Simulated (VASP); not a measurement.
# CaMg (Fm-3m) in VASP: a series of runs

The runs below take CaMg through single point, with r2SCAN+rVV10, PBEsol.

Everything below comes from runs of VASP 6.6.1. Logs are shortened: lines on timing, memory, paths and dates and some standing lists are left out, and cuts for length are marked.

## (1) The cell of the first run

The structure is cubic, space group Fm-3m (No. 225). The conventional cell has a = 6.582 Å, b = 6.582 Å, c = 6.582 Å, α = 90.00°, β = 90.00°, γ = 90.00°. Ca (site symmetry m-3m) has 6 Mg at 3.29 Å within 4.3 Å. Mg (site symmetry m-3m) has 6 Ca at 3.29 Å within 4.3 Å.

## (2) Single point, r2SCAN+rVV10

POSCAR reads:

```
CaMg
1.0
    0.0000000000      3.2909761636      3.2909761636
    3.2909761636      0.0000000000      3.2909761636
    3.2909761636      3.2909761636      0.0000000000
Ca Mg
1 1
Direct
    0.0000000000      0.0000000000      0.0000000000
    0.5000000000      0.5000000000      0.5000000000
```

INCAR.step1 reads:

```
PREC = Accurate ; ENCUT = 660
ISMEAR = -1 ; SIGMA = 0.03
LREAL = False ; LASPH = True
NELM = 120 ; NBANDS = 13
GGA = PE ; ALGO = Normal
EDIFF = 1E-5 ; LWAVE = True
LCHARG = False ; GGA_COMPAT = False
```

INCAR.step2 reads:

```
PREC = Accurate ; ENCUT = 660
EDIFF = 1E-6 ; ISMEAR = -1
SIGMA = 0.03 ; LREAL = False
LASPH = True ; NELM = 120
ALGO = Normal ; ISIF = 2
LWAVE = False ; LCHARG = False
METAGGA = R2SCAN ; LMIXTAU = True
LUSE_VDW = True ; IVDW_NL = 2
BPARAM = 11.95 ; CPARAM = 0.0093
NBANDS = 13 ; ISTART = 1
GGA_COMPAT = False
```

KPOINTS reads:

```
Automatic mesh
0
Gamma
  8 8 8
```

Potentials or basis: VASP PAW PBE potentials, release 64 (Ca_sv, Mg).

Started as:

```console
cat potpaw_PBE.64/Ca_sv/POTCAR potpaw_PBE.64/Mg/POTCAR > POTCAR
cp INCAR.step1 INCAR
mpirun -np 1 vasp_std > vasp.out
cp INCAR.step2 INCAR
mpirun -np 1 vasp_std > vasp.out
```

OUTCAR:

```text
PREC = Accurate
   ENCUT = 660
   EDIFF = 1E-6
   ISMEAR = -1
   LREAL = False
   LASPH = True
   NELM = 120
   ISIF = 2
   METAGGA = R2SCAN
   IVDW_NL = 2
   BPARAM = 11.95
   ISTART = 1

 ion  position               nearest neighbor table
   1  0.000  0.000  0.000-   2 3.29   2 3.29   2 3.29   2 3.29   2 3.29   2 3.29
   2  0.500  0.500  0.500-   1 3.29   1 3.29   1 3.29   1 3.29   1 3.29   1 3.29

  LATTYP: Found a face centered cubic cell.
 ALAT       =     6.5819523272

  Lattice vectors:

 A1 = (   0.0000000000,   3.2909761636,   3.2909761636)
 A2 = (   3.2909761636,   0.0000000000,   3.2909761636)
 A3 = (   3.2909761636,   3.2909761636,   0.0000000000)

Analysis of symmetry for initial positions (statically):
=====================================================================
 Subroutine PRICEL returns:
 Original cell was already a primitive cell.

 Routine SETGRP: Setting up the symmetry group for a
 face centered cubic supercell.

 Subroutine GETGRP returns: Found 48 space group operations
 (whereof 48 operations were pure point group operations)
 out of a pool of 48 trial point group operations.

The static configuration has the point symmetry O_h .

Analysis of symmetry for dynamics (positions and initial velocities):
=====================================================================
 Subroutine PRICEL returns:
 Original cell was already a primitive cell.

 Routine SETGRP: Setting up the symmetry group for a
 face centered cubic supercell.

 Subroutine GETGRP returns: Found 48 space group operations
 (whereof 48 operations were pure point group operations)
 out of a pool of 48 trial point group operations.

The dynamic configuration has the point symmetry O_h .

 Subroutine INISYM returns: Found 48 space group operations
 (whereof 48 operations are pure point group operations),
 and found     1 'primitive' translations

----------------------------------------------------------------------------------------

                                     Primitive cell

  volume of cell :      71.2860

  direct lattice vectors                    reciprocal lattice vectors
     0.000000000  3.290976164  3.290976164    -0.151930605  0.151930605  0.151930605
     3.290976164  0.000000000  3.290976164     0.151930605 -0.151930605  0.151930605
     3.290976164  3.290976164  0.000000000     0.151930605  0.151930605 -0.151930605

  length of vectors
     4.654143124  4.654143124  4.654143124     0.263151527  0.263151527  0.263151527
[... 90 lines left out ...]
   TEBEG  =    0.0;   TEEND  =   0.0 temperature during run
   PSTRESS=    0.0 pullay stress
   NELECT =      12.0000    total number of electrons
   NUPDOWN=      -1.0000    fix difference up-down
   EMIN   =  10.00;   EMAX   =-10.00  energy-range for DOS
   EFERMI =   0.00;   METHOD = LEGACY
   ISMEAR =    -1;   SIGMA  =   0.03  broadening in eV -4-tet -1-fermi 0-gaus
   EFERMI_NEDOS =   21; number of points for ismear=-14 and -15
   IALGO  =     38    algorithm
   IMIX   =      4    mixing-type and parameters
     AMIX     =   0.40;   BMIX     =  1.00
     AMIX_MAG =   1.60;   BMIX_MAG =  1.00
  volume/ion in A,a.u.               =      35.64       240.53
  Fermi-wavevector in a.u.,A,eV,Ry     =   0.903928  1.708176 11.117128  0.817086
  Thomas-Fermi vector in A             =   2.027313
   LORBIT       =      0    0 simple, 1 ext, 2 COOP (PROOUT), +10 PAW based schemes
   METAGGA = R2SCAN    functional components
   LHFCALC =     F    Hartree Fock is set to
   AEXX    =    0.0000 exact exchange contribution
   IVDW_NL    =     2    kernel type
   BPARAM     =11.9500
   IVDW    =     0    specifies the selected vdW correction
   LEPSILON=     F    determine dielectric tensor
   LRPA    =     F    only Hartree local field effects (RPA)
 non-spin polarized calculation
  energy-cutoff  :      660.00
  volume of cell :       71.29
 maximum number of plane-waves:      2778
   NGX = 19   NGY = 19   NGZ = 19

 number of electron      12.0000001 magnetization

 Free energy of the ion-electron system (eV)
  ---------------------------------------------------
  ext. energy  EPLUGINS =         0.00000000
  ---------------------------------------------------
  free energy    TOTEN  =       -10.22184118 eV

  energy without entropy =      -10.21717347  energy(sigma->0) =      -10.21950733

 E-fermi :   1.6956     XC(G=0):  -8.2356

 val. band max:        1.6129716481   @ k =  -0.2500   0.2500   0.0000
 cond. band min:       1.7241736415   @ k =  -0.2500   0.1250   0.0000
 fundamental gap:      0.1112019934
 Fermi energy:         1.6955506618

 k-point     1 :       0.0000    0.0000    0.0000
  band No.  band energies     occupation
      1     -42.0220      2.00000
      2     -22.1274      2.00000
      3     -22.1274      2.00000
      4     -22.1274      2.00000
      5      -3.5249      2.00000
      6       3.8253      0.00000
      7       3.8253      0.00000
      8       3.8253      0.00000
      9       4.3861      0.00000
     10       4.3861      0.00000
     11       6.3817      0.00000
     12       6.3817      0.00000
     13       6.3817      0.00000
[... 354 lines left out ...]
  band No.  band energies     occupation
      1     -42.0205      2.00000
      2     -22.1491      2.00000
      3     -22.1375      2.00000
      4     -22.1333      2.00000
      5      -0.7279      2.00000
      6       0.0512      2.00000
      7       2.0104      0.00006
      8       2.9156      0.00000
      9       4.7163      0.00000
     10       5.2171      0.00000
     11       5.3847      0.00000
     12       6.3313      0.00000
     13       6.5931      0.00000

 [... further k-points ...]

------------------------ aborting loop because EDIFF is reached ----------------------------------------

  FORCE on cell =-STRESS in cart. coord.  units (eV):
  Direction    XX          YY          ZZ          XY          YZ          ZX
  --------------------------------------------------------------------------------------
  -------------------------------------------------------------------------------------
  Total        0.0067546      0.0067546      0.0067546      0.0000000     -0.0000000      0.0000000
  in kB        0.1518131      0.1518131      0.1518131      0.0000000     -0.0000000      0.0000000
  external PRESSURE =       0.1518131 kB  Pullay stress =       0.0000000 kB

 VOLUME and BASIS-vectors are now :
 -----------------------------------------------------------------------------
  energy-cutoff  :      660.00
  volume of cell :       71.29
      direct lattice vectors                 reciprocal lattice vectors
     0.000000000  3.290976164  3.290976164    -0.151930605  0.151930605  0.151930605
     3.290976164  0.000000000  3.290976164     0.151930605 -0.151930605  0.151930605
     3.290976164  3.290976164  0.000000000     0.151930605  0.151930605 -0.151930605

 POSITION                                       TOTAL-FORCE (eV/Angst)
 -----------------------------------------------------------------------------------
      0.00000      0.00000      0.00000        -0.000000     -0.000000     -0.000000
      3.29098      3.29098      3.29098         0.000000      0.000000      0.000000
 -----------------------------------------------------------------------------------
    total drift:                                0.000000     -0.000000     -0.000000

  FREE ENERGIE OF THE ION-ELECTRON SYSTEM (eV)
  ---------------------------------------------------
  free  energy   TOTEN  =       -10.2218411790 eV

  energy  without entropy=      -10.2171734727  energy(sigma->0) =      -10.21950733
```

OSZICAR.step1:

```text
N       E                     dE             d eps       ncg     rms          rms(c)
DAV:   1     0.746678095447E+02    0.74668E+02   -0.58489E+03   754   0.919E+02
DAV:   2    -0.854028842323E+00   -0.75522E+02   -0.74310E+02   849   0.213E+02
DAV:   3    -0.290768570220E+01   -0.20537E+01   -0.20230E+01  1259   0.309E+01
DAV:   4    -0.299822618469E+01   -0.90540E-01   -0.90476E-01   917   0.519E+00
DAV:   5    -0.300007603194E+01   -0.18498E-02   -0.18496E-02  1091   0.701E-01    0.263E+00
DAV:   6    -0.297204435128E+01    0.28032E-01   -0.37550E-02   929   0.162E+00    0.164E+00
DAV:   7    -0.296631247214E+01    0.57319E-02   -0.46837E-02   954   0.177E+00    0.187E-01
DAV:   8    -0.296495437775E+01    0.13581E-02   -0.44850E-03   897   0.670E-01    0.261E-02
DAV:   9    -0.296495830468E+01   -0.39269E-05   -0.38578E-04  1111   0.130E-01    0.272E-02
DAV:  10    -0.296495505579E+01    0.32489E-05   -0.62298E-05   909   0.796E-02
   1 F= -.29649551E+01 E0= -.29619177E+01  d E =-.607480E-02
```

Run time: 5.6 min. Hardware: 1 thread of Intel Xeon 8481C, shared host; peak memory 0.51 GiB.

Results:

| Property | Result |
| --- | --- |
| Free energy | -10.2218 eV |
| Pressure | 0.0 GPa |
| Band gap on the k mesh | zero (bands 6 and 7 overlap by 2.83 eV) |

Caveat: the PAW data sets were made with another functional, which shifts forces and pressure a little.

## (3) Single point, PBEsol

This run uses another cell than the first one, of 34.69 Å³/atom.

INCAR reads:

```
SYSTEM = CaMg
PREC     = Accurate       ! precision mode
ENCUT    = 600            ! plane-wave cutoff, eV
EDIFF    = 1E-6           ! SCF threshold, eV
ISMEAR   = -1             ! smearing method
SIGMA    = 0.03           ! smearing width, eV
LREAL    = .False.        ! projectors in reciprocal space
LASPH    = .True.         ! aspherical terms in the spheres
NELM     = 120            ! most SCF steps
ALGO     = Normal         ! electronic algorithm
ISIF     = 2              ! what is computed and relaxed
LWAVE    = .False.        ! write WAVECAR
LCHARG   = .False.        ! write CHGCAR
GGA      = PS             ! functional
NBANDS   = 13             ! bands
GGA_COMPAT= .False.
```

KPOINTS reads:

```
Automatic mesh
0
Gamma
  6 6 6
  0 0 0
```

POSCAR reads:

```
CaMg
1.0
    0.0000000000      3.2612819597      3.2612819597
    3.2612819597      0.0000000000      3.2612819597
    3.2612819597      3.2612819597      0.0000000000
Ca Mg
1 1
Direct
    0.0000000000      0.0000000000      0.0000000000
    0.5000000000      0.5000000000      0.5000000000
```

Potentials or basis: VASP PAW PBE potentials, release 64 (Ca_sv, Mg).

Started as:

```console
cat potpaw_PBE.64/Ca_sv/POTCAR potpaw_PBE.64/Mg/POTCAR > POTCAR
mpirun -np 1 vasp_std > vasp.out
```

Wall time 21 s (1 thread of Intel Xeon 8481C, shared host); peak memory 0.24 GiB.

The run converged. Its results:

| Item | Value |
| --- | --- |
| Free energy | -3.3339 eV |
| Pressure | 0.0 GPa |
| Band gap on the k mesh | zero (bands 6 and 7 overlap by 2.46 eV) |

Levels at points of the mesh, in eV from the Fermi level:
```tsv
k point	band 3	band 4	band 5	band 6	band 7	band 8	band 9	band 10
(0.00, 0.00, 0.00)	-22.75	-22.75	-4.91	1.88	1.88	1.88	2.40	2.40
(0.50, 0.00, 0.00)	-22.75	-22.75	-2.49	-2.02	1.11	1.11	3.30	3.30
(0.50, 0.50, 0.00)	-22.76	-22.76	-2.26	-1.02	0.52	1.88	1.88	2.65
```

Caveat: the PAW data sets were made with another functional, which shifts forces and pressure a little.

The gap in the log of VASP goes by the Fermi energy; the results here count the filled bands.